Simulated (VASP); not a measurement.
# Li3Sb (Fm-3m) in VASP: G0W0 quasiparticle levels with r2SCAN

Aim: the G0W0 quasiparticle levels of Li3Sb with r2SCAN.

Program: VASP 6.6.1. These are calculated values, not measurements. Logs are shortened: lines on timing, memory, paths and dates and some standing lists are left out, and cuts for length are marked.

## 1. The cell of the first run

Symmetry: Fm-3m, No. 225, cubic system. The conventional cell has a = 6.543 Å, b = 6.543 Å, c = 6.543 Å, α = 90.00°, β = 90.00°, γ = 90.00°. Within 3.7 Å of Li (site symmetry -43m) lie 10 Li at 2.83 to 3.27 Å and 4 Sb at 2.83 Å. Li (site symmetry m-3m) has 8 Li at 2.83 Å and 6 Sb at 3.27 Å within 3.7 Å. Sb (site symmetry m-3m) has 14 Li at 2.83 to 3.27 Å within 3.7 Å.

## 2. G0W0 quasiparticle levels, r2SCAN

File POSCAR:

```
Li3Sb
1.0
    0.0000000000      3.2716755504      3.2716755504
    3.2716755504      0.0000000000      3.2716755504
    3.2716755504      3.2716755504      0.0000000000
Li Sb
3 1
Direct
    0.2500000000      0.2500000000      0.2500000000
    0.7500000000      0.7500000000      0.7500000000
    0.5000000000      0.5000000000      0.5000000000
    0.0000000000      0.0000000000      0.0000000000
```

File INCAR.step1:

```
PREC = Accurate ; ENCUT = 500
EDIFF = 1E-8 ; ISMEAR = 0
SIGMA = 0.01 ; LREAL = F
LASPH = T ; NELM = 100
ALGO = Normal ; LWAVE = T
LCHARG = F ; METAGGA = R2SCAN
LMIXTAU = T
```

File INCAR.step2:

```
PREC = Accurate ; ENCUT = 500
EDIFF = 1E-8 ; ISMEAR = 0
SIGMA = 0.01 ; LREAL = F
LASPH = T ; NELM = 1
ALGO = Exact ; LWAVE = T
LCHARG = F ; METAGGA = R2SCAN
LMIXTAU = T ; NBANDS = 272
LOPTICS = T ; ISTART = 1
```

File INCAR.step3:

```
PREC = Accurate ; ENCUT = 500
EDIFF = 1E-8 ; ISMEAR = 0
SIGMA = 0.01 ; LREAL = F
LASPH = T ; ALGO = EVGW0
LWAVE = F ; LCHARG = F
METAGGA = R2SCAN ; LMIXTAU = T
NELMGW = 1 ; NBANDS = 272
ENCUTGW = 140.0 ; NOMEGA = 48
PRECFOCK = Fast ; ISTART = 1
NBANDSGW = 17
```

File KPOINTS:

```
regular mesh
0
Gamma
  4 4 4
```

Potentials or basis: VASP PAW PBE potentials, release 64 (Li_GW, Sb_d_GW).

On the command line:

```console
cat potpaw_PBE.64/Li_GW/POTCAR potpaw_PBE.64/Sb_d_GW/POTCAR > POTCAR
cp INCAR.step1 INCAR
mpirun -np 1 vasp_std > vasp.out
cp INCAR.step2 INCAR
mpirun -np 1 vasp_std > vasp.out
cp INCAR.step3 INCAR
mpirun -np 1 vasp_std > vasp.out
```

OUTCAR:

```text
PREC = Accurate
   ENCUT = 500
   EDIFF = 1E-8
   ISMEAR = 0
   LREAL = F
   LASPH = T
   METAGGA = R2SCAN
   NELMGW = 1
   ENCUTGW = 140.0
   PRECFOCK = Fast
   ISTART = 1

 ion  position               nearest neighbor table
   1  0.250  0.250  0.250-   3 2.83   4 2.83   4 2.83   4 2.83   4 2.83   3 2.83   3 2.83   3 2.83
                             2 3.27   2 3.27   2 3.27   2 3.27   2 3.27   2 3.27
   2  0.750  0.750  0.750-   3 2.83   4 2.83   3 2.83   3 2.83   3 2.83   4 2.83   4 2.83   4 2.83
                             1 3.27   1 3.27   1 3.27   1 3.27   1 3.27   1 3.27
   3  0.500  0.500  0.500-   1 2.83   2 2.83   1 2.83   1 2.83   1 2.83   2 2.83   2 2.83   2 2.83
                             4 3.27   4 3.27   4 3.27   4 3.27   4 3.27   4 3.27
   4  0.000  0.000  0.000-   1 2.83   2 2.83   2 2.83   2 2.83   2 2.83   1 2.83   1 2.83   1 2.83
                             3 3.27   3 3.27   3 3.27   3 3.27   3 3.27   3 3.27

  LATTYP: Found a face centered cubic cell.
 ALAT       =     6.5433511008

  Lattice vectors:

 A1 = (   0.0000000000,   3.2716755504,   3.2716755504)
 A2 = (   3.2716755504,   0.0000000000,   3.2716755504)
 A3 = (   3.2716755504,   3.2716755504,   0.0000000000)

Analysis of symmetry for initial positions (statically):
=====================================================================
 Subroutine PRICEL returns:
 Original cell was already a primitive cell.

 Routine SETGRP: Setting up the symmetry group for a
 face centered cubic supercell.

 Subroutine GETGRP returns: Found 48 space group operations
 (whereof 48 operations were pure point group operations)
 out of a pool of 48 trial point group operations.

The static configuration has the point symmetry O_h .

Analysis of symmetry for dynamics (positions and initial velocities):
=====================================================================
 Subroutine PRICEL returns:
 Original cell was already a primitive cell.

 Routine SETGRP: Setting up the symmetry group for a
 face centered cubic supercell.

 Subroutine GETGRP returns: Found 48 space group operations
 (whereof 48 operations were pure point group operations)
 out of a pool of 48 trial point group operations.

The dynamic configuration has the point symmetry O_h .

 Subroutine INISYM returns: Found 48 space group operations
 (whereof 48 operations are pure point group operations),
 and found     1 'primitive' translations

----------------------------------------------------------------------------------------

                                     Primitive cell

  volume of cell :      70.0391

  direct lattice vectors                    reciprocal lattice vectors
     0.000000000  3.271675550  3.271675550    -0.152826890  0.152826890  0.152826890
     3.271675550  0.000000000  3.271675550     0.152826890 -0.152826890  0.152826890
     3.271675550  3.271675550  0.000000000     0.152826890  0.152826890 -0.152826890

  length of vectors
     4.626847935  4.626847935  4.626847935     0.264703939  0.264703939  0.264703939

  position of ions in fractional coordinates (direct lattice)
     0.250000000  0.250000000  0.250000000
     0.750000000  0.750000000  0.750000000
     0.500000000  0.500000000  0.500000000
     0.000000000  0.000000000  0.000000000

  ion indices of the primitive-cell ions
   primitive index   ion index
                 1           1
                 2           2
                 3           3
                 4           4

----------------------------------------------------------------------------------------

 KPOINTS: regular mesh

Automatic generation of k-mesh.
 Grid dimensions read from file:
 generate k-points for:    4    4    4

 Generating k-lattice:

  Cartesian coordinates                     Fractional coordinates (reciprocal lattice)
    -0.038206723  0.038206723  0.038206723     0.250000000  0.000000000  0.000000000
     0.038206723 -0.038206723  0.038206723     0.000000000  0.250000000  0.000000000
     0.038206723  0.038206723 -0.038206723     0.000000000  0.000000000  0.250000000

  Length of vectors
     0.066175985  0.066175985  0.066175985

  Shift w.r.t. Gamma in fractional coordinates (k-lattice)
     0.000000000  0.000000000  0.000000000

 Subroutine IBZKPT returns following result:
 ===========================================

 Found      8 irreducible k-points:

 Following reciprocal coordinates:
            Coordinates               Weight
  0.000000  0.000000  0.000000      1.000000
  0.250000  0.000000  0.000000      8.000000
  0.500000  0.000000  0.000000      4.000000
  0.250000  0.250000  0.000000      6.000000
  0.500000  0.250000  0.000000     24.000000
 -0.250000  0.250000  0.000000     12.000000
  0.500000  0.500000  0.000000      3.000000
 -0.250000  0.500000  0.250000      6.000000
   k-points           NKPTS =      8   k-points in BZ     NKDIM =     64   number of bands    NBANDS=    272
   number of dos      NEDOS =    301   number of ions     NIONS =      4
   total plane-waves  NPLWV =  46656
   dimension x,y,z NGX =    36 NGY =   36 NGZ =   36
   dimension x,y,z NGXF=    72 NGYF=   72 NGZF=   72
   ions per type =               3   1
   NGX,Y,Z   is equivalent  to a cutoff of  12.94, 12.94, 12.94 a.u.
   NGXF,Y,Z  is equivalent  to a cutoff of  25.87, 25.87, 25.87 a.u.
 SYSTEM =  unknown system
   PREC   = accura    normal or accurate (medium, high low for compatibility)
   ISTART =      1    job   : 0-new  1-cont  2-samecut
   ICHARG =      0    charge: 1-file 2-atom 10-const
   ISPIN  =      1    spin polarized calculation?
   LNONCOLLINEAR =      F non collinear calculations
   LSORBIT =      F    spin-orbit coupling
   LASPH  =      T    aspherical Exc in radial PAW
   ENCUT  =  500.0 eV  36.75 Ry    6.06 a.u.   8.44  8.44  8.44*2*pi/ulx,y,z
   NELM   =     60;   NELMIN=  2; NELMDL=  0     # of ELM steps
   EDIFF  = 0.1E-07   stopping-criterion for ELM
   LREAL  =      F    real-space projection
   EDIFFG = 0.1E-06   stopping-criterion for IOM
   NSW    =      0    number of steps for IOM
   IBRION =     -1    ionic relax: 0-MD 1-quasi-New 2-CG
   NFREE  =      0    steps in history (QN), initial steepest desc. (CG)
   ISIF   =      0    stress and relaxation
   ISYM   =      3    0-nonsym 1-usesym 2-fastsym
   POTIM  = 0.5000    time-step for ionic-motion
   TEBEG  =    0.0;   TEEND  =   0.0 temperature during run
   PSTRESS=    0.0 pullay stress
   NELECT =      18.0000    total number of electrons
   NUPDOWN=      -1.0000    fix difference up-down
   EMIN   =  10.00;   EMAX   =-10.00  energy-range for DOS
   EFERMI =   0.00;   METHOD = LEGACY
   ISMEAR =     0;   SIGMA  =   0.01  broadening in eV -4-tet -1-fermi 0-gaus
   EFERMI_NEDOS =   21; number of points for ismear=-14 and -15
   IALGO  =     38    algorithm
   IMIX   =      4    mixing-type and parameters
     AMIX     =   0.40;   BMIX     =  1.00
     AMIX_MAG =   1.60;   BMIX_MAG =  1.00
  volume/ion in A,a.u.               =      17.51       118.16
  Fermi-wavevector in a.u.,A,eV,Ry     =   1.040844  1.966909 14.739943  1.083355
  Thomas-Fermi vector in A             =   2.175438
   LORBIT       =      0    0 simple, 1 ext, 2 COOP (PROOUT), +10 PAW based schemes
   METAGGA = R2SCAN    functional components
   LHFCALC =     T    Hartree Fock is set to
   PRECFOCK=fast      Normal, Fast or Accurate (Low or Medium for compatibility)
   ENCUT4O =  -1.0   cutoff for four orbital integrals eV
   NKREDX  =     1    reduce k-point grid by
   NKREDY  =     1    reduce k-point grid by
   NKREDZ  =     1    reduce k-point grid by
   AEXX    =    1.0000 exact exchange contribution
   HFSCREEN=    0.0000 screening length (either q_TF or 0.3 A-1)
   HFSCREENC=   0.0000 screening length for correlation (either q_TF or 0.3 A-1)
   ENCUTFOCK=  -1.0 apply spherical cutoff to Coloumb kernel
   IVDW    =     0    specifies the selected vdW correction
   LEPSILON=     F    determine dielectric tensor
   LRPA    =     F    only Hartree local field effects (RPA)
   LRPAFORCE           =     F    calculate RPA forces
   ENCUTGW             = 140.0    cutoff for response function in eV
   ENCUTGWSOFT         = 112.0    soft cutoff for Coulomb kernel in GW response function in eV
   ENCUTLF             =  -1.0    cutoff for local field effects
   NELMGW              =     1    number of iterations in solving QP/BSE equation
   NELMHF              =     1    number of iterations in the inner HF iteration
   NKREDLFX            =     1    NKREDLFY  =   1   NKREDLFZ  =   1
 non-spin polarized calculation
 Gauss-broadening in eV      SIGMA  =   0.01
  energy-cutoff  :      500.00
  volume of cell :       70.04
 maximum number of plane-waves:      1812
 NGX is ok and might be reduce to    36
  NGX = 18; NGY = 18; NGZ = 18
   NGX = 17   NGY = 17   NGZ = 17
 maximum number of plane-waves:       274
 NGX is ok and might be reduce to    18

 QP shifts <psi_nk| G(iteration)W_0 |psi_nk>: iteration 1
 for sc-GW calculations column KS-energies equals QP-energies in previous step
 and V_xc(KS)=  KS-energies - (<T + V_ion + V_H > + <T+V_H+V_ion>^1  + <V_x>^1)

 k-point   1 :       0.0000    0.0000    0.0000
  band No.  KS-energies  QP-energies   sigma(KS)   V_xc(KS)     V^pw_x(r,r')   Z            occupation Imag(sigma)

      1     -27.2284     -29.3008     -22.5496     -19.5149     -28.9467       0.6829       2.0000       0.3730
      2     -27.2284     -29.3008     -22.5496     -19.5149     -28.9467       0.6829       2.0000       0.3730
      3     -27.2284     -29.3008     -22.5496     -19.5149     -28.9467       0.6829       2.0000       0.3730
      4     -27.2154     -29.2915     -22.5587     -19.5188     -28.9566       0.6829       2.0000       0.3712
      5     -27.2154     -29.2915     -22.5587     -19.5188     -28.9566       0.6829       2.0000       0.3712
      6      -8.4674      -8.8781     -12.0099     -11.4367     -16.6456       0.7164       2.0000       1.0785
[... 9 lines left out ...]
     16       6.9774       6.7417      -6.8509      -6.5315      -2.0877       0.7380       0.0000      -0.2984
     17       8.7917       8.7407      -8.2913      -8.2235      -3.7901       0.7530       0.0000      -0.3679

 k-point   2 :       0.2500    0.0000    0.0000
  band No.  KS-energies  QP-energies   sigma(KS)   V_xc(KS)     V^pw_x(r,r')   Z            occupation Imag(sigma)

      1     -27.2276     -29.3039     -22.5490     -19.5160     -28.9468       0.6845       2.0000       0.3723
      2     -27.2276     -29.3039     -22.5490     -19.5160     -28.9468       0.6845       2.0000       0.3723
      3     -27.2276     -29.3039     -22.5490     -19.5160     -28.9468       0.6845       2.0000       0.3723
      4     -27.2153     -29.2999     -22.5584     -19.5189     -28.9562       0.6858       2.0000       0.3712
      5     -27.2153     -29.2999     -22.5584     -19.5189     -28.9562       0.6858       2.0000       0.3712
      6      -8.1386      -8.5271     -12.1470     -11.6062     -16.6346       0.7185       2.0000       1.0129
[... 9 lines left out ...]
     16       8.3688       8.1499      -7.6731      -7.3800      -2.8854       0.7470       0.0000      -0.3487
     17      11.9979      11.5954      -7.2196      -6.6747      -1.8240       0.7387       0.0000      -0.5566

 k-point   3 :       0.5000    0.0000    0.0000
  band No.  KS-energies  QP-energies   sigma(KS)   V_xc(KS)     V^pw_x(r,r')   Z            occupation Imag(sigma)
[... 85 lines left out ...]
      1     -27.2284     -29.2975     -22.5442     -19.5149     -28.9417       0.6831       2.0000       0.3733
      2     -27.2250     -29.3224     -22.5465     -19.5194     -28.9461       0.6929       2.0000       0.3698
      3     -27.2250     -29.3224     -22.5465     -19.5194     -28.9461       0.6929       2.0000       0.3698
      4     -27.2164     -29.2901     -22.5535     -19.5171     -28.9497       0.6830       2.0000       0.3723
      5     -27.2139     -29.3165     -22.5547     -19.5206     -28.9537       0.6930       2.0000       0.3701
      6      -7.4134      -7.7671     -12.6349     -12.1420     -16.7265       0.7174       2.0000       0.8494
[... 9 lines left out ...]
     16      11.0349      10.7778      -9.0900      -8.7465      -3.6338       0.7484       0.0000      -0.6236
     17      11.8905      11.8775      -8.7940      -8.7769      -3.7599       0.7618       0.0000      -0.6103

 k-point   8 :      -0.2500    0.5000    0.2500
  band No.  KS-energies  QP-energies   sigma(KS)   V_xc(KS)     V^pw_x(r,r')   Z            occupation Imag(sigma)

      1     -27.2261     -29.3236     -22.5464     -19.5179     -28.9454       0.6926       2.0000       0.3709
      2     -27.2261     -29.3236     -22.5464     -19.5179     -28.9454       0.6926       2.0000       0.3709
      3     -27.2261     -29.3236     -22.5464     -19.5179     -28.9454       0.6926       2.0000       0.3709
      4     -27.2152     -29.3032     -22.5549     -19.5188     -28.9525       0.6877       2.0000       0.3712
      5     -27.2152     -29.3032     -22.5549     -19.5188     -28.9525       0.6877       2.0000       0.3712
      6      -7.4049      -7.7517     -12.6474     -12.1616     -16.7424       0.7137       2.0000       0.8408
[... 9 lines left out ...]
     16      11.1237      11.0661      -8.0523      -7.9751      -3.0423       0.7457       0.0000      -0.4322
     17      11.9967      11.6266      -6.8035      -6.3090      -1.4606       0.7485       0.0000      -0.6009
```

Wall time 40 min (1 thread of Intel Xeon 8259CL, shared host); peak memory 0.94 GiB.

What came out:

```yaml
Quasiparticle_gap: 1.58 eV
Least_direct_quasiparticle_gap: 3.45 eV
Band_gap_of_the_starting_levels_on_the_mesh: 1.09 eV
Least_direct_gap_of_the_starting_levels_on_the_mesh: 3.00 eV
```

Caveat: the k points lie up to 0.42 Å⁻¹ apart; bands, screening cutoff and mesh are small and nothing is extrapolated, so the quasiparticle values aren't converged; spin-orbit coupling is left out, which moves the levels of the heavy elements.
